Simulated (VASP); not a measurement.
A 63-atom supercell of CdTe (zinc blende) holds Cd vacancy in charge state -2. It is relaxed twice, with the total moment held at 0 and at 2 μB. Calculation: PBE GGA, VASP's PBE PAW potentials (set 64) (plane waves; VASP). Numerical set-up: PREC = Normal, LREAL = Auto, ISYM = 0, NELECT = 566.0, EDIFF = 1E-5, 400 eV cut-off, 1×1×1 Γ-centred mesh, Gaussian smearing of 0.050 eV, potentials Cd Te.

The cell is charged, with a uniform compensating background. The supercell is sampled at Γ alone, which is coarse: total energies, pressure and levels can be off, energies of defects by several tenths of an eV.

**Question.** Which spin state lies lower, and by how much?

**Answer.** The state with 0 μB lies lower, by 0.56 eV.

The cell is a supercell with a defect, built from CdTe (zinc blende).
